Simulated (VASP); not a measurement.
CdTe (zinc blende): the PBEsol highest Γ mode (no LO-TO splitting) against the volume, with the cell scaled uniformly; the unscaled cell, close to PBEsol's own equilibrium, has 34.080 Å³/atom. VASP (PAW), 400 eV cut-off, 11×11×11 Γ-centred mesh, Gaussian smearing of 0.010 eV, potentials Cd Te.   Fit ln ω as a straight line in ln V.

```tsv
V (Å³/atom)	ln(ω/cm⁻¹)
29.99	5.1817
31.013	5.1251
32.035	5.0724
33.058	5.0190
34.08	4.9642
35.102	4.9074
```

Q: Fit the rows as the text says and predict the value at 36.125.

A: The slope is -1.73, a mode Grüneisen parameter of 1.73. The line misses the rows by up to 0.0042 and gives 4.8619 at 36.125. The run gave 4.8564, -0.0055 from the line. The steps from row to row are uneven by a few thousandths, which is numerical noise, so a miss this small can't be read as a real curvature.

Left out are failed runs and those whose mesh is unfit for this quantity.

The compound is CdTe in the zinc blende structure.
